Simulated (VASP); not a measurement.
Level of theory: LDA (Ceperley-Alder, Perdew-Zunger), VASP's LDA PAW potentials (set 64) (plane waves; VASP).

Input for VASP

### KPOINTS
```
kpoints
0
Gamma
 6 6 4
0 0 0
```

### POSCAR
```
ZnSe
1
    4.0613908949     0.0000000000     0.0000000000
    0.0000000000     4.0613908949     0.0000000000
    0.0000000000     0.0000000000     5.4283800282
Zn Se
2 2
Direct
  0.0000000000   0.0000000000   0.0000000000
  0.5000000000   0.5000000000   0.5000000000
  0.5000000000   0.0000000000   0.2500000000
  0.0000000000   0.5000000000   0.7500000000
```

**INCAR**
```
SYSTEM = ZnSe
PREC = Accurate; ENCUT = 500; LREAL = .False.
LASPH = .True.
EDIFF = 1E-6; NELM = 100; ALGO = Normal
LMAXMIX = 4
ISMEAR = 0; SIGMA = 0.05
IBRION = 2; NSW = 30; ISIF = 3
EDIFFG = -0.01
LWAVE = .False.; LCHARG = .False.
LATTICE_CONSTRAINTS = .FALSE. .FALSE. .TRUE.
```

POTCAR, in this order: Zn Se (LDA.64 set). Program: vasp_std.

What VASP printed:

File OSZICAR:
```
       N       E                     dE             d eps       ncg     rms          rms(c)
DAV:   1     0.220920980586E+03    0.22092E+03   -0.16937E+04  1320   0.184E+03
DAV:   2     0.481498289312E+01   -0.21611E+03   -0.21113E+03  1398   0.358E+02
DAV:   3    -0.149141451380E+02   -0.19729E+02   -0.19582E+02  1548   0.110E+02
DAV:   4    -0.153171294410E+02   -0.40298E+00   -0.40267E+00  1476   0.156E+01
DAV:   5    -0.153206052427E+02   -0.34758E-02   -0.34754E-02  1542   0.142E+00    0.726E+00
DAV:   6    -0.147329013202E+02    0.58770E+00   -0.15701E+00  1822   0.361E+01    0.544E+00
DAV:   7    -0.147108394047E+02    0.22062E-01   -0.95319E-01  1374   0.632E+00    0.204E+00
DAV:   8    -0.147022281838E+02    0.86112E-02   -0.27594E-02  1722   0.230E+00    0.643E-01
DAV:   9    -0.147008186021E+02    0.14096E-02   -0.65693E-03  1752   0.146E+00    0.107E-01
DAV:  10    -0.147008283280E+02   -0.97259E-05   -0.35278E-04  1600   0.289E-01    0.625E-02
DAV:  11    -0.147008439884E+02   -0.15660E-04   -0.78355E-05  1906   0.984E-02    0.900E-03
DAV:  12    -0.147008421557E+02    0.18327E-05   -0.20997E-05  1740   0.935E-02    0.316E-03
DAV:  13    -0.147008422876E+02   -0.13196E-06   -0.17056E-06   938   0.205E-02
   1 F= -.14700842E+02 E0= -.14700842E+02  d E =-.147008E+02
       N       E                     dE             d eps       ncg     rms          rms(c)
DAV:   1    -0.147206578652E+02   -0.19816E-01   -0.32945E-01  1518   0.829E+00    0.980E-01
DAV:   2    -0.147063615500E+02    0.14296E-01   -0.70473E-02  1494   0.569E+00    0.417E-01
DAV:   3    -0.147038560151E+02    0.25055E-02   -0.32428E-03  1498   0.637E-01    0.206E-01
DAV:   4    -0.147030687104E+02    0.78730E-03   -0.76266E-04  1542   0.311E-01    0.522E-02
DAV:   5    -0.147030466744E+02    0.22036E-04   -0.27331E-04  1698   0.264E-01    0.135E-02
DAV:   6    -0.147030502452E+02   -0.35708E-05   -0.79210E-05  1452   0.128E-01    0.832E-03
DAV:   7    -0.147030506598E+02   -0.41466E-06   -0.11935E-05  1710   0.421E-02    0.729E-03
DAV:   8    -0.147030499118E+02    0.74806E-06   -0.31035E-06   946   0.279E-02
   2 F= -.14703050E+02 E0= -.14703050E+02  d E =-.220762E-02
       N       E                     dE             d eps       ncg     rms          rms(c)
DAV:   1    -0.147147899951E+02   -0.11739E-01   -0.20945E-01  1512   0.663E+00    0.780E-01
DAV:   2    -0.147057157096E+02    0.90743E-02   -0.44641E-02  1500   0.452E+00    0.332E-01
DAV:   3    -0.147041225993E+02    0.15931E-02   -0.20514E-03  1484   0.503E-01    0.164E-01
DAV:   4    -0.147036224357E+02    0.50016E-03   -0.48378E-04  1522   0.247E-01    0.414E-02
DAV:   5    -0.147036086628E+02    0.13773E-04   -0.17302E-04  1710   0.211E-01    0.107E-02
DAV:   6    -0.147036109579E+02   -0.22951E-05   -0.50272E-05  1452   0.102E-01    0.666E-03
DAV:   7    -0.147036112112E+02   -0.25331E-06   -0.75468E-06  1534   0.342E-02
   3 F= -.14703611E+02 E0= -.14703611E+02  d E =-.276892E-02
       N       E                     dE             d eps       ncg     rms          rms(c)
DAV:   1    -0.147041461079E+02   -0.53515E-03   -0.10480E-02  1512   0.149E+00    0.176E-01
DAV:   2    -0.147036840270E+02    0.46208E-03   -0.22494E-03  1500   0.992E-01    0.750E-02
DAV:   3    -0.147036026883E+02    0.81339E-04   -0.10218E-04  1476   0.107E-01    0.371E-02
DAV:   4    -0.147035772643E+02    0.25424E-04   -0.22872E-05  1524   0.543E-02    0.914E-03
DAV:   5    -0.147035765852E+02    0.67913E-06   -0.82480E-06  1628   0.434E-02
   4 F= -.14703577E+02 E0= -.14703577E+02  d E =-.273430E-02
       N       E                     dE             d eps       ncg     rms          rms(c)
DAV:   1    -0.147037942463E+02   -0.21698E-03   -0.35552E-03  1512   0.862E-01    0.102E-01
DAV:   2    -0.147036395469E+02    0.15470E-03   -0.76475E-04  1500   0.581E-01    0.439E-02
DAV:   3    -0.147036119872E+02    0.27560E-04   -0.33928E-05  1476   0.630E-02    0.217E-02
DAV:   4    -0.147036032881E+02    0.86991E-05   -0.80217E-06  1442   0.316E-02    0.523E-03
DAV:   5    -0.147036030327E+02    0.25537E-06   -0.25357E-06   904   0.267E-02
   5 F= -.14703603E+02 E0= -.14703603E+02  d E =-.276075E-02
```

OUTCAR:
```
------------------------ aborting loop because EDIFF is reached ----------------------------------------
  FORCE on cell =-STRESS in cart. coord.  units (eV):
  Direction    XX          YY          ZZ          XY          YZ          ZX
  --------------------------------------------------------------------------------------
  Total       -1.2549103     -1.2549103     -0.0033651      0.0000000      0.0000000      0.0000000
  in kB      -22.6924740    -22.6924740     -0.0608510      0.0000000      0.0000000      0.0000000
  external PRESSURE =     -15.1485997 kB  Pullay stress =       0.0000000 kB
  volume of cell :       88.60
      direct lattice vectors                 reciprocal lattice vectors
     4.061390895  0.000000000  0.000000000     0.246221067  0.000000000  0.000000000
     0.000000000  4.061390895  0.000000000     0.000000000  0.246221067  0.000000000
     0.000000000  0.000000000  5.371453748     0.000000000  0.000000000  0.186169340
  FREE ENERGIE OF THE ION-ELECTRON SYSTEM (eV)
  ---------------------------------------------------
  free  energy   TOTEN  =       -14.7036030327 eV

  energy  without entropy=      -14.7036030327  energy(sigma->0) =      -14.70360303

 reached required accuracy - stopping structural energy minimisation
```
(Selected blocks of OUTCAR.)

File CONTCAR:
```
ZnSe
   1.00000000000000
     4.0613908948999997    0.0000000000000000    0.0000000000000000
     0.0000000000000000    4.0613908948999997    0.0000000000000000
     0.0000000000000000    0.0000000000000000    5.3714537482854077
  Zn              Se
     2     2
Direct
     0.0000000000000000    0.0000000000000000    0.0000000000000000
     0.5000000000000000    0.5000000000000000    0.5000000000000000
     0.5000000000000000    0.0000000000000000    0.2500000000000000
     0.0000000000000000    0.5000000000000000    0.7500000000000000
```

### OUTCAR
```
 val. band max:        1.8903234905   @ k =   0.0000   0.0000   0.0000

 cond. band min:       2.9084144832   @ k =   0.0000   0.0000   0.0000


 Fermi energy:         2.1182583381

 k-point     1 :       0.0000    0.0000    0.0000
  band No.  band energies     occupation
      1     -11.7094      2.00000
      2     -10.5122      2.00000
      3      -5.0348      2.00000
      4      -5.0348      2.00000
      5      -5.0098      2.00000
      6      -5.0077      2.00000
      7      -4.7722      2.00000
      8      -4.7722      2.00000
      9      -4.6553      2.00000
     10      -4.6406      2.00000
     11      -4.5902      2.00000
     12      -4.4006      2.00000
     13      -2.9221      2.00000
     14      -0.7884      2.00000
     15      -0.7884      2.00000
     16       1.6687      2.00000
     17       1.6687      2.00000
     18       1.8903      2.00000
     19       2.9084      0.00000
     20       4.3107      0.00000
     21       4.6445      0.00000
     22       7.4506      0.00000

 k-point     2 :       0.1667    0.0000    0.0000
  band No.  band energies     occupation
      1     -11.5877      2.00000
      2     -10.5293      2.00000
      3      -5.0285      2.00000
      4      -5.0191      2.00000
      5      -4.9823      2.00000
      6      -4.9672      2.00000
      7      -4.7949      2.00000
      8      -4.7667      2.00000
      9      -4.6599      2.00000
     10      -4.6411      2.00000
     11      -4.6048      2.00000
     12      -4.3526      2.00000
     13      -2.9498      2.00000
     14      -1.2729      2.00000
     15      -0.5985      2.00000
     16       0.2640      2.00000
     17       1.4353      2.00000
     18       1.5542      2.00000
     19       4.1299      0.00000
     20       4.6280      0.00000
     21       5.7572      0.00000
     22       7.3124      0.00000

 k-point     3 :       0.3333    0.0000    0.0000
  band No.  band energies     occupation
      1     -11.2702      2.00000
...
```

The compound is ZnSe in the zinc blende structure. This cell is a film held at an in-plane strain of +3 % and +3 %. Symmetry was kept, so distortions that lower it aren't found.
